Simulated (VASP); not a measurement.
Input:

```yaml
crystal:
  lattice:
    - [0.00000, 1.93611, 1.93611]
    - [1.97484, 0.00000, 1.93611]
    - [1.97484, 1.93611, 0.00000]
  atoms:
    - { symbol: Ir, position: [0.00000, 0.00000, 0.00000] }
```

These are PBE GGA, VASP's PBE PAW potentials (set 64) (plane waves; VASP) values and carry that method's errors. Settings: 480 eV cut-off, 16×16×16 Γ-centred mesh, first-order Methfessel-Paxton smearing of 0.10 eV, potentials Ir.

Unless said otherwise, spin-orbit coupling is left out, though it shifts the bands of the heavy elements here.

**Question.** Estimate the energy per atom (σ→0), pressure, band gap (on the k-mesh) with the smallest direct gap where there is one.

**Answer.** 
```json
{
  "band gap (on the k-mesh)": "none (metal, semimetal or under 0.01 eV)",
  "energy per atom (σ→0)": "-8.831 eV/atom",
  "pressure": "-6.27 GPa"
}
```

The absolute energy has meaning only against runs of the same code, potentials and settings.

The compound is Ir in the fcc structure. This cell was strained or had an atom moved on purpose.
